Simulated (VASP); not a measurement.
Input:

```
CELL_PARAMETERS angstrom
      0.00000     3.17985     3.17985
      3.17985     0.00000     3.17985
      3.17985     3.17985     0.00000
ATOMIC_POSITIONS crystal
  Mg 0.25000 0.25000 0.25000
  Mg 0.75000 0.75000 0.75000
  Ge 0.00000 0.00000 0.00000
```

Calculation: r2SCAN meta-GGA, VASP's PBE PAW potentials (set 64) (plane waves; VASP). Run with 520 eV cut-off, 7×7×7 Γ-centred mesh, tetrahedra with Blöchl corrections, potentials Mg Ge_d.

Problem. Estimate the energy per atom (σ→0), band gap (over mesh and band path) with the smallest direct gap where there is one.

Solution. 
```
Property                                               Result
---------------------------------------------  --------------
band gap (over mesh and band path)                    0.43 eV
smallest direct gap (over mesh and band path)         1.67 eV
energy per atom (σ→0)                          -7.741 eV/atom
```

Total energies compare only between runs with the same potentials, cut-off and functional.

The compound is Mg2Ge in the antifluorite structure. It was relaxed first.
